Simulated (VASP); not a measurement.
All values below come from PBEsol GGA, VASP's PBE PAW potentials (set 64) (plane waves; VASP).

VASP input:

### KPOINTS
```
K-points
0
G
12 12 12
```

POSCAR:
```
Ba
1
   -2.0591658143     2.0591658143     2.0591658143
    2.0591658143    -2.0591658143     2.0591658143
    2.0591658143     2.0591658143    -2.0591658143
Ba
1
Direct
  0.0000000000   0.0000000000   0.0000000000
```

INCAR:
```
! general
SYSTEM  = Ba
PREC    = Accurate
ENCUT   = 500
LREAL   = .FALSE.   ! projection in real space or not
LASPH   = .TRUE.   ! aspherical one-centre terms

! electronic loop
EDIFF   = 1E-6
NELM    = 100
ALGO    = Normal   ! blocked Davidson
LMAXMIX = 4   ! l cut-off of mixed one-centre charges

! smearing
ISMEAR  = 1   ! Methfessel-Paxton
SIGMA   = 0.1   ! width (eV)

! functional
GGA     = PS   ! PBEsol

! ions
IBRION  = 2   ! conjugate gradients
NSW     = 40
ISIF    = 3
EDIFFG  = -0.02   ! ionic stop
PSTRESS = 200   ! kbar

! output
LWAVE   = .FALSE.
LCHARG  = .FALSE.
```

POTCAR, in this order: Ba_sv (PBE.64 set). Program: vasp_std.

Energy and stress use the plane-wave basis of the starting cell. Unless said otherwise, spin-orbit coupling is left out, though it shifts the bands of the heavy elements here.

Problem. Estimate the energy per atom (σ→0), volume per atom, band gap (on the k-mesh).

Solution. 
```yaml
energy per atom (σ→0): -1.038 eV/atom
band gap (on the k-mesh): none (metal, semimetal or under 0.01 eV)
volume_per_atom: 28.32 Å^3/atom
```

File OSZICAR:
```
...
       N       E                     dE             d eps       ncg     rms          rms(c)
DAV:   1    -0.103976649465E+01    0.16613E-01   -0.47612E-02  1297   0.180E+00    0.258E-01
DAV:   2    -0.103842548094E+01    0.13410E-02   -0.25097E-03  1334   0.467E-01    0.971E-02
DAV:   3    -0.103808169357E+01    0.34379E-03   -0.17388E-03  1728   0.300E-01    0.388E-02
DAV:   4    -0.103809673348E+01   -0.15040E-04   -0.19083E-05  1335   0.393E-02    0.200E-02
DAV:   5    -0.103811169564E+01   -0.14962E-04   -0.11419E-05  1835   0.198E-02    0.406E-03
DAV:   6    -0.103811238371E+01   -0.68806E-06   -0.11663E-07   657   0.331E-03
   4 F= 0.24973820E+01 E0= 0.24974487E+01  d E =-.231398E+00
```

The crystal is Ba in the bcc structure. This run relaxes it under an external pressure of 20 GPa, where bcc is no longer barium's stable phase, so the cell is hypothetical there. F and E0 in the last line of OSZICAR include the pressure–volume term; the energy per atom above doesn't. Symmetry was kept, so distortions that lower it aren't found.
